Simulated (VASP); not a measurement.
These are PBEsol GGA, VASP's PBE PAW potentials (set 64) (plane waves; VASP 6.6.1) values and carry that method's errors.

VASP ran on this input.

**POSCAR**
```
GeMo3
1
    4.9062652711    -0.0000000000     0.0000000000
    0.0000000000     4.9062652711    -0.0000000000
   -0.0000000000     0.0000000000     4.9062652711
Mo Ge
6 2
Direct
  0.2500000000   0.0000000000   0.5000000000
  0.7500000000   0.0000000000   0.5000000000
  0.0000000000   0.5000000000   0.2500000000
  0.0000000000   0.5000000000   0.7500000000
  0.5000000000   0.2500000000   0.0000000000
  0.5000000000   0.7500000000   0.0000000000
  0.0000000000   0.0000000000   0.0000000000
  0.5000000000   0.5000000000   0.5000000000
```

**INCAR**
```
SYSTEM = GeMo3
PREC = Accurate; ENCUT = 400; LREAL = .FALSE.
LASPH = .TRUE.; ICHARG = 11
EDIFF = 1E-7; NELM = 100; ALGO = Normal
LMAXMIX = 4
ISMEAR = 0; SIGMA = 0.05
GGA = PS
LWAVE = .FALSE.; LCHARG = .FALSE.; LORBIT = 11
```

File KPOINTS:
```
k-points along high-symmetry lines
15
Line-mode
Reciprocal
  0.000000   0.000000   0.000000 ! GAMMA
  0.000000   0.500000   0.000000 ! X

  0.000000   0.500000   0.000000 ! X
  0.500000   0.500000   0.000000 ! M

  0.500000   0.500000   0.000000 ! M
  0.000000   0.000000   0.000000 ! GAMMA

  0.000000   0.000000   0.000000 ! GAMMA
  0.500000   0.500000   0.500000 ! R

  0.500000   0.500000   0.500000 ! R
  0.000000   0.500000   0.000000 ! X

  0.500000   0.500000   0.500000 ! R
  0.500000   0.500000   0.000000 ! M
```

POTCAR, in this order: Mo_sv Ge_d (PBE.64 set). Program: vasp_std. Read from the step before: CHGCAR.

The run wrote:

File OUTCAR:
```
 ion  position               nearest neighbor table
   1  0.250  0.000  0.500-   2 2.45   2 2.45   8 2.74   7 2.74   8 2.74   7 2.74   4 3.00   5 3.00
                             6 3.00   5 3.00   3 3.00   4 3.00   6 3.00   3 3.00
   2  0.750  0.000  0.500-   1 2.45   1 2.45   8 2.74   7 2.74   8 2.74   7 2.74   4 3.00   5 3.00
                             6 3.00   5 3.00   3 3.00   4 3.00   6 3.00   3 3.00
   3  0.000  0.500  0.250-   4 2.45   4 2.45   8 2.74   7 2.74   7 2.74   8 2.74   1 3.00   5 3.00
                             1 3.00   2 3.00   6 3.00   5 3.00   6 3.00   2 3.00
   4  0.000  0.500  0.750-   3 2.45   3 2.45   8 2.74   7 2.74   7 2.74   8 2.74   1 3.00   5 3.00
                             1 3.00   2 3.00   6 3.00   5 3.00   6 3.00   2 3.00
   5  0.500  0.250  0.000-   6 2.45   6 2.45   8 2.74   8 2.74   7 2.74   7 2.74   3 3.00   1 3.00
                             2 3.00   4 3.00   1 3.00   3 3.00   4 3.00   2 3.00
   6  0.500  0.750  0.000-   5 2.45   5 2.45   8 2.74   8 2.74   7 2.74   7 2.74   3 3.00   1 3.00
                             2 3.00   4 3.00   1 3.00   3 3.00   4 3.00   2 3.00
   7  0.000  0.000  0.000-   1 2.74   2 2.74   3 2.74   4 2.74   5 2.74   6 2.74   1 2.74   2 2.74
                             3 2.74   4 2.74   5 2.74   6 2.74
   8  0.500  0.500  0.500-   1 2.74   2 2.74   3 2.74   4 2.74   5 2.74   6 2.74   5 2.74   6 2.74
                             1 2.74   2 2.74   3 2.74   4 2.74
  LATTYP: Found a simple cubic cell.
 ALAT       =     4.9062652711
 Subroutine PRICEL returns:
 Original cell was already a primitive cell.
 Subroutine GETGRP returns: Found 48 space group operations
The static configuration has the point symmetry T_h .
 The point group associated with its full space group is O_h .
The dynamic configuration has the point symmetry T_h .
...
```

### OSZICAR
```
       N       E                     dE             d eps       ncg     rms          rms(c)
DAV:   1     0.141133001471E+04    0.14113E+04   -0.54226E+04 18498   0.299E+03
DAV:   2     0.971845093075E+02   -0.13141E+04   -0.12684E+04 12790   0.818E+02
DAV:   3    -0.683821932735E+02   -0.16557E+03   -0.15477E+03 13320   0.196E+02
DAV:   4    -0.818704879622E+02   -0.13488E+02   -0.12966E+02 15585   0.534E+01
DAV:   5    -0.822742698192E+02   -0.40378E+00   -0.39996E+00 15116   0.959E+00
DAV:   6    -0.822904494140E+02   -0.16180E-01   -0.16149E-01 15957   0.172E+00
DAV:   7    -0.822908230472E+02   -0.37363E-03   -0.37312E-03 15513   0.268E-01
DAV:   8    -0.822908370851E+02   -0.14038E-04   -0.14027E-04 15451   0.466E-02
DAV:   9    -0.822908376541E+02   -0.56904E-06   -0.56754E-06 14161   0.872E-03
DAV:  10    -0.822908376885E+02   -0.34437E-07   -0.35602E-07 10662   0.199E-03
   1 F= -.82290838E+02 E0= -.82288320E+02  d E =-.503485E-02
```

File OUTCAR:
```
 val. band max:       12.4079449601   @ k =   0.3571   0.3571   0.3571

 cond. band min:      12.4094178179   @ k =   0.4286   0.5000   0.0000



 k-point     1 :       0.0000    0.0000    0.0000
  band No.  band energies     occupation
      1     -48.7132      2.00000
      2     -48.6012      2.00000
      3     -48.6012      2.00000
      4     -48.2796      2.00000
      5     -48.2796      2.00000
      6     -48.2796      2.00000
      7     -23.9628      2.00000
      8     -23.9628      2.00000
      9     -23.7637      2.00000
     10     -22.9942      2.00000
     11     -22.9942      2.00000
     12     -22.9942      2.00000
     13     -22.5098      2.00000
     14     -22.5098      2.00000
     15     -22.5098      2.00000
     16     -22.4803      2.00000
     17     -22.4803      2.00000
     18     -22.4803      2.00000
     19     -22.3556      2.00000
     20     -22.3556      2.00000
     21     -22.3556      2.00000
     22     -21.6097      2.00000
     23     -21.6097      2.00000
     24     -21.6097      2.00000
     25     -12.1659      2.00000
     26     -12.1659      2.00000
     27     -12.1590      2.00000
     28     -12.1590      2.00000
     29     -12.1490      2.00000
     30     -12.1490      2.00000
     31     -12.1490      2.00000
     32     -12.1482      2.00000
     33     -12.1482      2.00000
     34     -12.1482      2.00000
     35       1.1777      2.00000
     36       2.5943      2.00000
     37       7.0393      2.00000
     38       7.0393      2.00000
     39       7.0393      2.00000
     40       7.4669      2.00000
     41       7.4669      2.00000
     42       7.4669      2.00000
     43       7.8720      2.00000
     44       7.8720      2.00000
     45       8.2600      2.00000
     46       9.3714      2.00000
     47       9.3714      2.00000
     48       9.3714      2.00000
     49       9.4241      2.00000
     50      10.3793      2.00000
     51      10.3793      2.00000
     52      10.3793      2.00000
...
```

The density is held fixed in this step, so its total energy and stress have no physical meaning.

The structure was generated: GeMo3 was put into the A15 type (Pm-3n), which need not be its known phase. It was relaxed first, which changed the volume by -9 %.
